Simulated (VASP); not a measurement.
Output of a VASP run:

OSZICAR:
```
       N       E                     dE             d eps       ncg     rms          rms(c)
DAV:   1    -0.320494048961E+03   -0.32049E+03   -0.16221E-04   432   0.233E-02    0.250E-02
RMM:   2    -0.320494033493E+03    0.15468E-04   -0.24421E-04   393   0.195E-02    0.190E-02
RMM:   3    -0.320494028867E+03    0.46261E-05   -0.16643E-05   365   0.955E-03    0.701E-03
RMM:   4    -0.320494028872E+03   -0.52023E-08   -0.88804E-06   338   0.414E-03
   1 F= -.32049403E+03 E0= -.32049403E+03  d E =-.163345E-12
```

OUTCAR:
```
------------------------ aborting loop because EDIFF is reached ----------------------------------------
  FORCE on cell =-STRESS in cart. coord.  units (eV):
  Direction    XX          YY          ZZ          XY          YZ          ZX
  --------------------------------------------------------------------------------------
  Total       -1.1545942     -1.1545941      0.9786541      0.0000000     -0.0000000      0.0000000
  in kB       -0.6856291     -0.6856291      0.5811511      0.0000000     -0.0000000      0.0000000
  external PRESSURE =      -0.2633690 kB  Pullay stress =       0.0000000 kB
  volume of cell :     2698.05
      direct lattice vectors                 reciprocal lattice vectors
    13.271095406  0.000000000  0.000000000     0.075351730  0.043504343  0.000000000
    -6.635547703 11.493105320  0.000000000     0.000000000  0.087008687  0.000000000
     0.000000000  0.000000000 17.689133044     0.000000000  0.000000000  0.056531883
 POSITION                                       TOTAL-FORCE (eV/Angst)
 -----------------------------------------------------------------------------------
      0.00000      0.00000      0.00000        -0.000000     -0.000000     -0.000000
     -1.65889      2.87328      0.00000        -0.000000     -0.000000     -0.000000
     -3.31777      5.74655      0.00000        -0.000000     -0.000000     -0.000000
     -4.97666      8.61983      0.00000        -0.000000     -0.000000     -0.000000
      3.31777      0.00000      0.00000        -0.000000     -0.000000     -0.000000
      1.65889      2.87328      0.00000        -0.000000     -0.000000     -0.000000
     -0.00000      5.74655      0.00000        -0.000000     -0.000000     -0.000000
     -1.65889      8.61983      0.00000        -0.000000     -0.000000     -0.000000
      6.63555      0.00000      0.00000        -0.000000     -0.000000     -0.000000
      4.97666      2.87328      0.00000        -0.000000     -0.000000     -0.000000
      3.31777      5.74655      0.00000        -0.000000     -0.000000     -0.000000
      1.65889      8.61983      0.00000        -0.000000     -0.000000     -0.000000
      9.95332      0.00000      0.00000        -0.000000     -0.000000     -0.000000
      8.29443      2.87328      0.00000        -0.000000     -0.000000     -0.000000
      6.63555      5.74655      0.00000        -0.000000     -0.000000     -0.000000
      4.97666      8.61983      0.00000        -0.000000     -0.000000     -0.000000
     -0.00001      1.91552      1.66693         0.000000      0.000000      0.017777
     -0.00001      1.91552     16.02220         0.000000      0.000000     -0.017777
     -1.65889      4.78880      1.66693         0.000000      0.000000      0.017777
     -1.65889      4.78880     16.02220         0.000000      0.000000     -0.017777
     -3.31778      7.66207      1.66693        -0.000000      0.000000      0.017777
     -3.31778      7.66207     16.02220        -0.000000      0.000000     -0.017777
     -4.97667     10.53535      1.66693        -0.000000     -0.000000      0.017777
     -4.97667     10.53535     16.02220        -0.000000     -0.000000     -0.017777
      3.31777      1.91552      1.66693         0.000000     -0.000000      0.017777
      3.31777      1.91552     16.02220         0.000000      0.000000     -0.017777
      1.65888      4.78880      1.66693         0.000000      0.000000      0.017777
      1.65888      4.78880     16.02220         0.000000      0.000000     -0.017777
     -0.00001      7.66207      1.66693        -0.000000      0.000000      0.017777
     -0.00001      7.66207     16.02220        -0.000000     -0.000000     -0.017777
     -1.65889     10.53535      1.66693        -0.000000     -0.000000      0.017777
     -1.65889     10.53535     16.02220        -0.000000      0.000000     -0.017777
      6.63554      1.91552      1.66693         0.000000     -0.000000      0.017777
      6.63554      1.91552     16.02220         0.000000     -0.000000     -0.017777
      4.97665      4.78880      1.66693         0.000000      0.000000      0.017777
      4.97665      4.78880     16.02220         0.000000      0.000000     -0.017777
      3.31777      7.66207      1.66693        -0.000000     -0.000000      0.017777
      3.31777      7.66207     16.02220        -0.000000     -0.000000     -0.017777
      1.65888     10.53535      1.66693        -0.000000     -0.000000      0.017777
      1.65888     10.53535     16.02220        -0.000000      0.000000     -0.017777
      9.95331      1.91552      1.66693         0.000000     -0.000000      0.017777
      9.95331      1.91552     16.02220         0.000000      0.000000     -0.017777
      8.29443      4.78880      1.66693         0.000000      0.000000      0.017777
      8.29443      4.78880     16.02220         0.000000      0.000000     -0.017777
      6.63554      7.66207      1.66693        -0.000000      0.000000      0.017777
      6.63554      7.66207     16.02220         0.000000      0.000000     -0.017777
      4.97665     10.53535      1.66693        -0.000000     -0.000000      0.017777
      4.97665     10.53535     16.02220        -0.000000     -0.000000     -0.017777
 -----------------------------------------------------------------------------------
    total drift:                                0.077002     -0.044456     -0.000000
  FREE ENERGIE OF THE ION-ELECTRON SYSTEM (eV)
  ---------------------------------------------------
  free  energy   TOTEN  =      -320.4940288720 eV

  energy  without entropy=     -320.4940288720  energy(sigma->0) =     -320.49402887

...
```
(Selected blocks of OUTCAR.)

POSCAR:
```
Mo16Se32
1
   13.2710954057     0.0000000000     0.0000000000
   -6.6355477030    11.4931053198     0.0000000000
    0.0000000000     0.0000000000    17.6891330443
Mo Se
16 32
Direct
  0.0000000000   0.0000000000   1.0000000000
  0.0000000000   0.2500000000   1.0000000000
  0.0000000000   0.5000000000   1.0000000000
  0.0000000000   0.7500000000   1.0000000000
  0.2500000000   0.0000000000   1.0000000000
  0.2500000000   0.2500000000   1.0000000000
  0.2500000000   0.5000000000   1.0000000000
  0.2500000000   0.7500000000   1.0000000000
  0.5000000000   0.0000000000   1.0000000000
  0.5000000000   0.2500000000   1.0000000000
  0.5000000000   0.5000000000   1.0000000000
  0.5000000000   0.7500000000   1.0000000000
  0.7500000000   0.0000000000   1.0000000000
  0.7500000000   0.2500000000   1.0000000000
  0.7500000000   0.5000000000   1.0000000000
  0.7500000000   0.7500000000   1.0000000000
  0.0833330000   0.1666670000   0.0942347577
  0.0833330000   0.1666670000   0.9057652423
  0.0833330000   0.4166670000   0.0942347577
  0.0833330000   0.4166670000   0.9057652423
  0.0833330000   0.6666670000   0.0942347577
  0.0833330000   0.6666670000   0.9057652423
  0.0833330000   0.9166670000   0.0942347577
  0.0833330000   0.9166670000   0.9057652423
  0.3333330000   0.1666670000   0.0942347577
  0.3333330000   0.1666670000   0.9057652423
  0.3333330000   0.4166670000   0.0942347577
  0.3333330000   0.4166670000   0.9057652423
  0.3333330000   0.6666670000   0.0942347577
  0.3333330000   0.6666670000   0.9057652423
  0.3333330000   0.9166670000   0.0942347577
  0.3333330000   0.9166670000   0.9057652423
  0.5833330000   0.1666670000   0.0942347577
  0.5833330000   0.1666670000   0.9057652423
  0.5833330000   0.4166670000   0.0942347577
  0.5833330000   0.4166670000   0.9057652423
  0.5833330000   0.6666670000   0.0942347577
  0.5833330000   0.6666670000   0.9057652423
  0.5833330000   0.9166670000   0.0942347577
  0.5833330000   0.9166670000   0.9057652423
  0.8333330000   0.1666670000   0.0942347577
  0.8333330000   0.1666670000   0.9057652423
  0.8333330000   0.4166670000   0.0942347577
  0.8333330000   0.4166670000   0.9057652423
  0.8333330000   0.6666670000   0.0942347577
  0.8333330000   0.6666670000   0.9057652423
  0.8333330000   0.9166670000   0.0942347577
  0.8333330000   0.9166670000   0.9057652423
```

**Question.** Reconstruct the remaining input files.

**Answer.** This is not unique; one that fits is the input of the run itself, PBE GGA, plane waves, VASP's PBE PAW potentials (set 64).

**INCAR**
```
LMAXMIX = 4
LREAL = Auto   # projection in real space or not
EDIFF = 1E-6   # SCF stop (eV)
GGA = PE
ALGO = Fast   # Davidson, then RMM-DIIS
NELMIN = 4
LWAVE = .FALSE.
PREC = Normal
LCHARG = .FALSE.
SIGMA = 0.05
SYSTEM = Mo16Se32
SYMPREC = 1E-4
ENCUT = 400   # plane-wave cut-off (eV)
ISMEAR = 0
NELM = 100
LASPH = .TRUE.
LVHAR = .TRUE.
LORBIT = 11   # lm-projected
```

KPOINTS:
```
kpoints
0
gamma
1 1 1
```

POTCAR, in this order: Mo Se (PBE.64 set). Program: vasp_gam. Read from the step before: WAVECAR.

The supercell is sampled at Γ alone, which is coarse: total energies, pressure and levels can be off, energies of defects by several tenths of an eV.

The cell is a supercell, built from a database entry that may be metastable or hypothetical.
